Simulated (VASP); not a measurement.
Data:

```yaml
crystal:
  lattice:
    - [0.00000, 2.78743, 2.78743]
    - [2.78743, 0.00000, 2.78743]
    - [2.78743, 2.78743, 0.00000]
  atoms:
    - { symbol: Yb, position: [0.50000, 0.50000, 0.50000] }
    - { symbol: S, position: [0.00000, 0.00000, 0.00000] }
```

Computed with SCAN meta-GGA, VASP's PBE PAW potentials (set 64) (plane waves; VASP 6.6.1). Settings: 400 eV cut-off, 10×10×10 Γ-centred mesh, Gaussian smearing of 0.010 eV, potentials Yb_2 S.

The 4f electrons are frozen in the core of the lanthanide potential, so the filled 4f levels of divalent Yb, which can set the real gap, and transitions from them are missing.

Q: Give the direction-averaged independent-particle dielectric function (no local fields, no excitons; a broadening of 0.1 eV leaves a tail below the gap, and fine structure carries the noise of the k-mesh).

A: 
```csv
ħω (eV),ε₁,ε₂
0.00,5.26,0.00
0.60,5.30,0.01
1.30,5.46,0.03
1.90,5.72,0.06
2.60,6.34,0.14
3.20,7.45,1.08
3.90,6.70,2.84
4.50,6.60,3.33
5.20,5.96,4.73
5.90,6.20,3.93
6.50,4.42,6.29
7.20,5.63,5.68
7.80,-0.25,7.22
8.50,0.80,6.90
9.10,-0.94,7.58
9.80,-1.59,3.53
10.50,-0.93,3.53
11.10,-1.49,2.56
11.80,-1.29,2.05
12.40,-1.31,1.30
13.10,-0.26,0.51
13.70,0.18,1.08
14.40,-0.25,1.57
15.10,-0.06,1.02
```
ε₂ peaks at 6.4 eV (height 6.5), 7.5 eV (height 10.3), 8.7 eV (height 7.6), 9.1 eV (height 7.6); ε₁(0) averages 5.26, so the electronic refractive index below the gap tends to √5.26 = 2.29.

The structure comes from a measured YbS entry (Fm-3m) of the Crystallography Open Database, whose conditions weren't checked. It was relaxed first, which changed the volume by -5 %.
